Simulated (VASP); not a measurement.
# MgCdS2 (P1) in VASP: notebook

Runs on MgCdS2. Level: r2SCAN. Tasks: single point.

All numbers are computed with VASP 6.6.1; they aren't measurements. Logs are shortened: lines on timing, memory, paths and dates and some standing lists are left out, and cuts for length are marked.

### 1 The cell of the first run

The typed cell holds 16 atoms: a = 7.566 Å, b = 7.566 Å, c = 5.352 Å, α = 90.00°, β = 90.00°, γ = 90.00°.

### 2 Single point, r2SCAN

Input file POSCAR:

```
MgCdS2
1.0
    7.5660285342      0.0000000000      0.0000000000
    0.0000000000      7.5660285342      0.0000000000
    0.0000000000      0.0000000000      5.3524469486
Mg S Cd
4 8 4
Direct
    0.0073680663     -0.0001371922     -0.0027400552
   -0.0217606898      0.4999835757     -0.0165630787
    0.4969007165      0.0058072739      0.0157587737
    0.4925350180      0.4919849275     -0.0042274123
    0.0013706002      0.0014447474      0.5060761977
    0.2621844460      0.2467260058      0.0003331187
   -0.0002568058      0.4981793266      0.4928990470
    0.2502889054      0.7462436831      0.0038120882
    0.4982469975     -0.0026279309      0.5189815101
    0.7559576301      0.2396691992      0.0033082065
    0.4974860963      0.4930956820      0.4981161001
    0.7489325443      0.7495507021     -0.0005662831
    0.2560212390      0.2506640031      0.4990104574
    0.2528732203      0.7532340083      0.5010883855
    0.7466539380      0.2522746235      0.4910567120
    0.7457945704      0.7522429996      0.5039765972
```

Input file INCAR.step1:

```
PREC     = Accurate       # precision mode
ENCUT    = 520            # plane-wave cutoff, eV
ISMEAR   = -1             # smearing method
SIGMA    = 0.02           # smearing width, eV
LREAL    = Auto         
LASPH    = T              # aspherical terms in the spheres
NELM     = 60             # most SCF steps
NBANDS   = 66             # bands
GGA      = PE             # functional
ALGO     = Normal         # electronic algorithm
EDIFF    = 1E-4           # SCF threshold, eV
LWAVE    = T              # write WAVECAR
LCHARG   = F              # write CHGCAR
```

Input file INCAR.step2:

```
PREC     = Accurate       # precision mode
ENCUT    = 520            # plane-wave cutoff, eV
EDIFF    = 1E-6           # SCF threshold, eV
ISMEAR   = -1             # smearing method
SIGMA    = 0.02           # smearing width, eV
LREAL    = Auto         
LASPH    = T              # aspherical terms in the spheres
NELM     = 60             # most SCF steps
ALGO     = Normal         # electronic algorithm
ISIF     = 2              # what is computed and relaxed
LWAVE    = F              # write WAVECAR
LCHARG   = T              # write CHGCAR
METAGGA  = R2SCAN         # meta-GGA
LMIXTAU  = T            
LELF     = T              # ELF
LVHAR    = T            
NBANDS   = 66             # bands
ISTART   = 1
```

Input file KPOINTS:

```
regular mesh
0
Gamma
  2 2 2
```

Potentials or basis: VASP PAW PBE potentials, release 64 (Mg, S, Cd).

Command:

```
$ cat potpaw_PBE.64/Mg/POTCAR potpaw_PBE.64/S/POTCAR potpaw_PBE.64/Cd/POTCAR > POTCAR
$ cp INCAR.step1 INCAR
$ mpirun -np 1 vasp_std > vasp.out
$ cp INCAR.step2 INCAR
$ mpirun -np 1 vasp_std > vasp.out
```

OUTCAR:

```text
PREC = Accurate
   ENCUT = 520
   EDIFF = 1E-6
   ISMEAR = -1
   LREAL = Auto
   LASPH = T
   NELM = 60
   ISIF = 2
   METAGGA = R2SCAN
   ISTART = 1

 ion  position               nearest neighbor table
   1  0.007  1.000  0.997-  10 2.63   5 2.63   8 2.66   6 2.68  12 2.72   5 2.72
   2  0.978  0.500  0.983-  12 2.57  10 2.59   7 2.63   7 2.73   8 2.78   6 2.88  16 3.65  15 3.68

   3  0.497  0.006  0.016-   6 2.55  10 2.64   9 2.66   9 2.69   8 2.71  12 2.72  13 3.67  15 3.68
                            14 3.72
   4  0.493  0.492  0.996-   6 2.55   8 2.66  11 2.66  11 2.69  12 2.75  10 2.76  13 3.69  13 3.71

   5  0.001  0.001  0.506-   1 2.63  14 2.67  13 2.70  16 2.70  15 2.71   1 2.72
   6  0.262  0.247  0.000-   4 2.55   3 2.55  13 2.67  13 2.68   1 2.68   2 2.88
   7  1.000  0.498  0.493-   2 2.63  15 2.67  13 2.70  16 2.72  14 2.72   2 2.73
   8  0.250  0.746  0.004-   1 2.66   4 2.66  14 2.66  14 2.69   3 2.71   2 2.78
   9  0.498  0.997  0.519-  14 2.62  16 2.64  13 2.65   3 2.66   3 2.69  15 2.70
  10  0.756  0.240  0.003-   2 2.59  15 2.61   1 2.63   3 2.64  15 2.74   4 2.76
  11  0.497  0.493  0.498-  13 2.59  15 2.62   4 2.66   4 2.69  14 2.70  16 2.72
  12  0.749  0.750  0.999-   2 2.57  16 2.65  16 2.70   3 2.72   1 2.72   4 2.75
  13  0.256  0.251  0.499-  11 2.59   9 2.65   6 2.67   6 2.68   7 2.70   5 2.70   3 3.67   4 3.69
                            15 3.71   4 3.71  14 3.76
  14  0.253  0.753  0.501-   9 2.62   8 2.66   5 2.67   8 2.69  11 2.70   7 2.72   3 3.72  16 3.73
                            13 3.76
  15  0.747  0.252  0.491-  10 2.61  11 2.62   7 2.67   9 2.70   5 2.71  10 2.74   3 3.68   2 3.68
                            13 3.71  16 3.78  16 3.78
  16  0.746  0.752  0.504-   9 2.64  12 2.65  12 2.70   5 2.70  11 2.72   7 2.72   2 3.65  14 3.73
                            15 3.78  15 3.78

  LATTYP: Found a simple tetragonal cell.
 ALAT       =     7.5660285342
 C/A-ratio  =     0.7074315044

  Lattice vectors:

 A1 = (   7.5660285342,   0.0000000000,   0.0000000000)
 A2 = (   0.0000000000,   7.5660285342,   0.0000000000)
 A3 = (   0.0000000000,   0.0000000000,   5.3524469486)

Analysis of symmetry for initial positions (statically):
=====================================================================
 Subroutine PRICEL returns:
 Original cell was already a primitive cell.

 Routine SETGRP: Setting up the symmetry group for a
 simple tetragonal supercell.

 Subroutine GETGRP returns: Found  1 space group operations
 (whereof  1 operations were pure point group operations)
 out of a pool of 16 trial point group operations.

The static configuration has the point symmetry C_1 .

Analysis of symmetry for dynamics (positions and initial velocities):
=====================================================================
 Subroutine PRICEL returns:
 Original cell was already a primitive cell.

 Routine SETGRP: Setting up the symmetry group for a
 simple tetragonal supercell.

 Subroutine GETGRP returns: Found  1 space group operations
 (whereof  1 operations were pure point group operations)
 out of a pool of 16 trial point group operations.

The dynamic configuration has the point symmetry C_1 .

 Subroutine INISYM returns: Found  1 space group operations
 (whereof  1 operations are pure point group operations),
 and found     1 'primitive' translations

----------------------------------------------------------------------------------------

                                     Primitive cell

  volume of cell :     306.3997

  direct lattice vectors                    reciprocal lattice vectors
     7.566028534  0.000000000  0.000000000     0.132169737  0.000000000  0.000000000
     0.000000000  7.566028534  0.000000000     0.000000000  0.132169737  0.000000000
     0.000000000  0.000000000  5.352446949     0.000000000  0.000000000  0.186830437

  length of vectors
     7.566028534  7.566028534  5.352446949     0.132169737  0.132169737  0.186830437

  position of ions in fractional coordinates (direct lattice)
     0.007368066  0.999862808  0.997259945
     0.978239310  0.499983576  0.983436921
     0.496900717  0.005807274  0.015758774
     0.492535018  0.491984927  0.995772588
     0.001370600  0.001444747  0.506076198
     0.262184446  0.246726006  0.000333119
[... 8 lines left out ...]
     0.746653938  0.252274623  0.491056712
     0.745794570  0.752243000  0.503976597

  ion indices of the primitive-cell ions
   primitive index   ion index
                 1           1
                 2           2
                 3           3
                 4           4
                 5           5
                 6           6
[... 8 lines left out ...]
                15          15
                16          16

----------------------------------------------------------------------------------------

 KPOINTS: regular mesh

Automatic generation of k-mesh.
 Grid dimensions read from file:
[... 58 lines left out ...]
   PSTRESS=    0.0 pullay stress
   NELECT =     104.0000    total number of electrons
   NUPDOWN=      -1.0000    fix difference up-down
   EMIN   =  10.00;   EMAX   =-10.00  energy-range for DOS
   EFERMI =   0.00;   METHOD = LEGACY
   ISMEAR =    -1;   SIGMA  =   0.02  broadening in eV -4-tet -1-fermi 0-gaus
   EFERMI_NEDOS =   21; number of points for ismear=-14 and -15
   IALGO  =     38    algorithm
   IMIX   =      4    mixing-type and parameters
     AMIX     =   0.40;   BMIX     =  1.00
     AMIX_MAG =   1.60;   BMIX_MAG =  1.00
  volume/ion in A,a.u.               =      19.15       129.23
  Fermi-wavevector in a.u.,A,eV,Ry     =   1.141975  2.158019 17.743444  1.304106
  Thomas-Fermi vector in A             =   2.278674
   LORBIT       =      0    0 simple, 1 ext, 2 COOP (PROOUT), +10 PAW based schemes
   METAGGA = R2SCAN    functional components
   LHFCALC =     F    Hartree Fock is set to
   AEXX    =    0.0000 exact exchange contribution
   IVDW    =     0    specifies the selected vdW correction
   LEPSILON=     F    determine dielectric tensor
   LRPA    =     F    only Hartree local field effects (RPA)
 non-spin polarized calculation
  energy-cutoff  :      520.00
  volume of cell :      306.40
 maximum number of plane-waves:      8340
   NGX = 29   NGY = 29   NGZ = 19

 number of electron     104.0000008 magnetization

 Free energy of the ion-electron system (eV)
  ---------------------------------------------------
  ext. energy  EPLUGINS =         0.00000000
  ---------------------------------------------------
  free energy    TOTEN  =      -179.34079900 eV

  energy without entropy =     -179.34079899  energy(sigma->0) =     -179.34079900

 E-fermi :   3.7877     XC(G=0): -10.5120

 val. band max:        3.4174305451   @ k =   0.0000   0.0000   0.5000
 cond. band min:       4.1459280554   @ k =   0.0000   0.0000   0.0000
 fundamental gap:      0.7284975103
 Fermi energy:         3.7877347461

 k-point     1 :       0.0000    0.0000    0.0000
  band No.  band energies     occupation
      1     -10.1965      2.00000
      2      -9.2113      2.00000
      3      -9.1884      2.00000
      4      -9.1815      2.00000
      5      -9.0454      2.00000
      6      -8.9390      2.00000
[... 56 lines left out ...]
     63       8.7726      0.00000
     64       9.9863      0.00000

 k-point     2 :       0.5000    0.0000    0.0000
  band No.  band energies     occupation
      1      -9.8922      2.00000
      2      -9.7595      2.00000
      3      -9.1820      2.00000
      4      -9.0583      2.00000
      5      -8.9952      2.00000
      6      -8.9477      2.00000
[... 56 lines left out ...]
     63       9.7904      0.00000
     64       9.8368      0.00000

 k-point     3 :       0.0000    0.5000    0.0000
  band No.  band energies     occupation
      1      -9.8807      2.00000
      2      -9.7762      2.00000
      3      -9.1332      2.00000
      4      -9.0853      2.00000
      5      -9.0395      2.00000
      6      -8.9470      2.00000
[... 324 lines left out ...]
     63       9.2504      0.00000
     64       9.2773      0.00000

 k-point     8 :       0.5000    0.5000    0.5000
  band No.  band energies     occupation
      1      -9.3193      2.00000
      2      -9.2925      2.00000
      3      -9.1127      2.00000
      4      -9.0844      2.00000
      5      -9.0702      2.00000
      6      -9.0383      2.00000
[... 56 lines left out ...]
     63       9.9426      0.00000
     64       9.9757      0.00000
 [bands above 64 left out]

------------------------ aborting loop because EDIFF is reached ----------------------------------------

  FORCE on cell =-STRESS in cart. coord.  units (eV):
  Direction    XX          YY          ZZ          XY          YZ          ZX
  --------------------------------------------------------------------------------------
  -------------------------------------------------------------------------------------
  Total        2.0731395      2.0464970     -1.0373211     -0.1322040     -0.0034709      0.0231535
  in kB       10.8405369     10.7012220     -5.4241974     -0.6913007     -0.0181497      0.1210707
  external PRESSURE =       5.3725205 kB  Pullay stress =       0.0000000 kB

 VOLUME and BASIS-vectors are now :
 -----------------------------------------------------------------------------
  energy-cutoff  :      520.00
  volume of cell :      306.40
      direct lattice vectors                 reciprocal lattice vectors
     7.566028534  0.000000000  0.000000000     0.132169737  0.000000000  0.000000000
     0.000000000  7.566028534  0.000000000     0.000000000  0.132169737  0.000000000
     0.000000000  0.000000000  5.352446949     0.000000000  0.000000000  0.186830437

 POSITION                                       TOTAL-FORCE (eV/Angst)
 -----------------------------------------------------------------------------------
      0.05575      7.56499      5.33778        -0.038537     -0.103946      0.053490
      7.40139      3.78289      5.26379         0.367841      0.069736      0.169438
      3.75956      0.04394      0.08435         0.080418     -0.295888     -0.115592
      3.72653      3.72237      5.32982         0.116832      0.248204      0.043973
      0.01037      0.01093      2.70875        -0.007870      0.023222     -0.112985
      1.98369      1.86674      0.00178        -0.380872     -0.008275      0.041083
[... 8 lines left out ...]
      5.64921      1.90872      2.62835         0.208785     -0.136721      0.217961
      5.64270      5.69149      2.69751         0.192890     -0.059296     -0.113758
 -----------------------------------------------------------------------------------
    total drift:                                0.006728      0.008053      0.010155

  FREE ENERGIE OF THE ION-ELECTRON SYSTEM (eV)
  ---------------------------------------------------
  free  energy   TOTEN  =      -179.3407989975 eV

  energy  without entropy=     -179.3407989942  energy(sigma->0) =     -179.34079900
```

Wall time 4.9 min (1 thread of Intel Xeon 6975P-C (Granite Rapids), shared host); peak memory 0.41 GiB.

Results:

- Free energy: -179.3408 eV
- Pressure: 0.5 GPa
- Largest force: 0.432 eV/Å
- Band gap on the k mesh: 0.73 eV (least direct gap 0.83 eV)

Forces on the atoms (eV/Å):
```
Mg  -0.039 -0.104  0.053
Mg   0.368  0.070  0.169
Mg   0.080 -0.296 -0.116
Mg   0.117  0.248  0.044
S   -0.008  0.023 -0.113
S   -0.381 -0.008  0.041
S   -0.072  0.126  0.147
S   -0.048 -0.005 -0.053
S    0.209 -0.019 -0.290
S   -0.077  0.198 -0.228
S    0.207  0.290  0.057
S   -0.102 -0.102  0.154
Cd  -0.427 -0.067  0.003
Cd  -0.231 -0.159  0.025
Cd   0.209 -0.137  0.218
Cd   0.193 -0.059 -0.114
```

Stress tensor (GPa, compression positive):
```
 1.08 -0.07  0.01
-0.07  1.07  0.00
 0.01  0.00 -0.54
```

Caveat: the k points lie up to 0.59 Å⁻¹ apart; the atoms stand as in a frame of molecular dynamics; semilocal functionals underestimate gaps, and a narrow one can read as zero; the PAW data sets were made with another functional, which shifts forces and pressure a little.

### 3 Single point, r2SCAN

Input file POSCAR:

```
MgCdS2
1.0
    7.5660285342      0.0000000000      0.0000000000
    0.0000000000      7.5660285342      0.0000000000
    0.0000000000      0.0000000000      5.3524469486
Mg S Cd
4 8 4
Direct
    0.0103915812     -0.0033464056     -0.0019884363
   -0.0223956332      0.5020414585     -0.0184922898
    0.4971756296      0.0004265117      0.0197451747
    0.4917478150      0.4947997464     -0.0048717905
    0.0016781591      0.0027369709      0.5058458357
    0.2603556134      0.2451553006      0.0018006717
   -0.0022293070      0.4996996751      0.4933608918
    0.2494487024      0.7440295757      0.0042931766
    0.5019116678     -0.0046198610      0.5202028206
    0.7574794325      0.2387206170     -0.0014045912
    0.5008603897      0.4954200190      0.4987169468
    0.7460534909      0.7470511080      0.0036340388
    0.2566816912      0.2506328110      0.4985248851
    0.2530376394      0.7540128846      0.5018338390
    0.7461371543      0.2526683572      0.4882376276
    0.7446966364      0.7530711752      0.5050727314
```

Input file INCAR.step1:

```
SYSTEM = MgCdS2
PREC     = Accurate       ! precision mode
ENCUT    = 520            ! plane-wave cutoff, eV
ISMEAR   = -1             ! smearing method
SIGMA    = 0.02           ! smearing width, eV
LREAL    = Auto         
LASPH    = .True.         ! aspherical terms in the spheres
NELM     = 100            ! most SCF steps
NBANDS   = 66             ! bands
GGA      = PE             ! functional
ALGO     = Normal         ! electronic algorithm
EDIFF    = 1E-4           ! SCF threshold, eV
LWAVE    = .True.         ! write WAVECAR
LCHARG   = .False.        ! write CHGCAR
```

Input file INCAR.step2:

```
SYSTEM = MgCdS2
PREC     = Accurate       ! precision mode
ENCUT    = 520            ! plane-wave cutoff, eV
EDIFF    = 1E-7           ! SCF threshold, eV
ISMEAR   = -1             ! smearing method
SIGMA    = 0.02           ! smearing width, eV
LREAL    = Auto         
LASPH    = .True.         ! aspherical terms in the spheres
NELM     = 100            ! most SCF steps
ALGO     = Normal         ! electronic algorithm
ISIF     = 2              ! what is computed and relaxed
LWAVE    = .False.        ! write WAVECAR
LCHARG   = .False.        ! write CHGCAR
METAGGA  = R2SCAN         ! meta-GGA
LMIXTAU  = .True.       
NBANDS   = 66             ! bands
ISTART   = 1
```

Input file KPOINTS:

```
Automatic mesh
0
Gamma
  2 2 2
  0 0 0
```

Potentials or basis: VASP PAW PBE potentials, release 64 (Mg, S, Cd).

Command:

```
$ cat potpaw_PBE.64/Mg/POTCAR potpaw_PBE.64/S/POTCAR potpaw_PBE.64/Cd/POTCAR > POTCAR
$ cp INCAR.step1 INCAR
$ mpirun -np 1 vasp_std > vasp.out
$ cp INCAR.step2 INCAR
$ mpirun -np 1 vasp_std > vasp.out
```

It took 5.2 min on 1 thread of Intel Xeon 6975P-C (Granite Rapids), shared host; peak memory 0.42 GiB.

The run converged. Its results:

```
Free energy            : -179.3515 eV
Pressure               : 0.5 GPa
Largest force          : 0.384 eV/Å
Band gap on the k mesh : 0.74 eV (least direct gap 0.84 eV)
```

Forces in eV/Å, atoms in the order of the input:
```
Mg  -0.150  0.034  0.042
Mg   0.326 -0.060  0.193
Mg   0.106 -0.106 -0.156
Mg   0.148  0.078  0.051
S    0.077 -0.049 -0.104
S   -0.196 -0.004  0.001
S    0.067  0.126  0.143
S   -0.057  0.028 -0.067
S   -0.030  0.092 -0.282
S   -0.131  0.156 -0.087
S   -0.081  0.127  0.052
S   -0.044 -0.020  0.032
Cd  -0.374  0.004  0.046
Cd  -0.257 -0.179  0.018
Cd   0.254 -0.133  0.177
Cd   0.341 -0.094 -0.059
```

Stress tensor (GPa, compression positive):
```
 1.04 -0.17  0.01
-0.17  1.02  0.00
 0.01  0.00 -0.57
```

Levels at points of the mesh, in eV from the valence-band top:
| k point | band 48 | band 49 | band 50 | band 51 | band 52 | band 53 | band 54 | band 55 | band 56 | band 57 |
| --- | --- | --- | --- | --- | --- | --- | --- | --- | --- | --- |
| (0.00, 0.00, 0.00) | -0.79 | -0.78 | -0.78 | -0.12 | -0.10 | 0.74 | 1.22 | 2.56 | 2.98 | 5.10 |
| (0.50, 0.00, 0.00) | -1.68 | -1.30 | -1.27 | -0.56 | -0.44 | 2.68 | 2.74 | 3.00 | 3.11 | 4.04 |
| (0.00, 0.50, 0.00) | -1.72 | -1.31 | -1.28 | -0.51 | -0.49 | 2.69 | 2.73 | 3.05 | 3.07 | 4.02 |
| (0.50, 0.50, 0.00) | -1.59 | -1.57 | -1.54 | -1.53 | -1.50 | 3.87 | 3.91 | 3.92 | 3.97 | 4.69 |
| (0.00, 0.00, 0.50) | -1.09 | -0.06 | -0.06 | 0.00 | 0.00 | 3.80 | 3.99 | 4.12 | 4.22 | 4.23 |
| (0.50, 0.00, 0.50) | -1.04 | -0.98 | -0.88 | -0.56 | -0.56 | 4.43 | 4.46 | 4.62 | 4.76 | 5.01 |
| (0.00, 0.50, 0.50) | -1.04 | -0.93 | -0.91 | -0.58 | -0.55 | 4.44 | 4.50 | 4.65 | 4.67 | 5.02 |
| (0.50, 0.50, 0.50) | -1.24 | -0.13 | -0.12 | -0.12 | -0.11 | 5.02 | 5.04 | 5.07 | 5.07 | 5.32 |

Caveat: the k points lie up to 0.59 Å⁻¹ apart; the atoms stand as in a frame of molecular dynamics; semilocal functionals underestimate gaps, and a narrow one can read as zero; the PAW data sets were made with another functional, which shifts forces and pressure a little. A k mesh can miss the band edges.
